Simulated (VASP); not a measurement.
Level of theory: PBE GGA, VASP's PBE PAW potentials (set 64) (plane waves; VASP 6.6.1).

A VASP calculation is set up with these files.

File POSCAR:
```
NiAl
1
    2.8630900000     0.0000000000     0.0000000000
    0.0000000000     2.9671610000     0.0000000000
    0.0000000000     0.0000000000     2.9642270000
Al Ni
1 1
Direct
  0.5000000000   0.5000000000   0.5000000000
  0.0091040000   0.0000000000   0.0000000000
```

**KPOINTS**
```
Automatic mesh
0
gamma
 11 11 11
```

### INCAR
```
SYSTEM = NiAl
PREC = Accurate; ENCUT = 400; LREAL = F
LASPH = T; ISYM = -1
EDIFF = 1E-6; NELM = 100; ALGO = Normal
LMAXMIX = 4
ISMEAR = 1; SIGMA = 0.1
GGA = PE
ISIF = 2
LWAVE = F; LCHARG = F
```

POTCAR, in this order: Al Ni (PBE.64 set). Program: vasp_std.

The run wrote:

**OSZICAR**
```
       N       E                     dE             d eps       ncg     rms          rms(c)
DAV:   1     0.333419664188E+02    0.33342E+02   -0.47936E+03 27380   0.109E+03
DAV:   2    -0.108766346178E+02   -0.44219E+02   -0.41835E+02 26762   0.186E+02
DAV:   3    -0.118742371436E+02   -0.99760E+00   -0.98876E+00 31724   0.362E+01
DAV:   4    -0.118901361554E+02   -0.15899E-01   -0.15893E-01 31256   0.414E+00
DAV:   5    -0.118905967903E+02   -0.46063E-03   -0.46062E-03 30258   0.713E-01    0.116E+01
DAV:   6    -0.140173588765E+02   -0.21268E+01   -0.59826E+01 29728   0.131E+02    0.163E+01
DAV:   7    -0.105388026447E+02    0.34786E+01   -0.17048E+01 29420   0.782E+01    0.122E+00
DAV:   8    -0.105275087110E+02    0.11294E-01   -0.50271E-01 31994   0.895E+00    0.975E-01
DAV:   9    -0.105145090233E+02    0.13000E-01   -0.54811E-02 31278   0.373E+00    0.180E-01
DAV:  10    -0.105141172053E+02    0.39182E-03   -0.15682E-03 30742   0.597E-01    0.696E-02
DAV:  11    -0.105141135373E+02    0.36680E-05   -0.46758E-05 31374   0.717E-02    0.231E-02
DAV:  12    -0.105141119883E+02    0.15489E-05   -0.26484E-06 23670   0.270E-02    0.486E-03
DAV:  13    -0.105141113451E+02    0.64326E-06   -0.45605E-07 13836   0.780E-03
   1 F= -.10514111E+02 E0= -.10513979E+02  d E =-.396752E-03
```

**OUTCAR**
```
------------------------ aborting loop because EDIFF is reached ----------------------------------------
  FORCE on cell =-STRESS in cart. coord.  units (eV):
  Direction    XX          YY          ZZ          XY          YZ          ZX
  --------------------------------------------------------------------------------------
  Total       -0.7127771     -0.9916394     -0.9837817     -0.0000005      0.0000000     -0.0000004
  in kB      -45.3499421    -63.0923596    -62.5924240     -0.0000304      0.0000004     -0.0000278
  external PRESSURE =     -57.0115752 kB  Pullay stress =       0.0000000 kB
  volume of cell :       25.18
      direct lattice vectors                 reciprocal lattice vectors
     2.863090000  0.000000000  0.000000000     0.349272988  0.000000000  0.000000000
     0.000000000  2.967161000  0.000000000     0.000000000  0.337022494  0.000000000
     0.000000000  0.000000000  2.964227000     0.000000000  0.000000000  0.337356080
 POSITION                                       TOTAL-FORCE (eV/Angst)
 -----------------------------------------------------------------------------------
      1.43155      1.48358      1.48211         0.124706     -0.000000     -0.000006
      0.02607      0.00000      0.00000        -0.124706      0.000000      0.000006
 -----------------------------------------------------------------------------------
    total drift:                                0.000470     -0.000000      0.000013
  FREE ENERGIE OF THE ION-ELECTRON SYSTEM (eV)
  ---------------------------------------------------
  free  energy   TOTEN  =       -10.5141113451 eV

  energy  without entropy=      -10.5137145929  energy(sigma->0) =      -10.51397909
```
(Selected blocks of OUTCAR.)

The compound is NiAl in the CsCl type structure. The cell was not relaxed at this level, atoms are displaced from their ideal sites. The run is one of a series of settings (ISYM = -1 against the base run), some of them coarse on purpose. The run is not spin-polarised, so no magnetic state was tried. The electron count is odd and the run is not spin-polarised, which forces a metal.
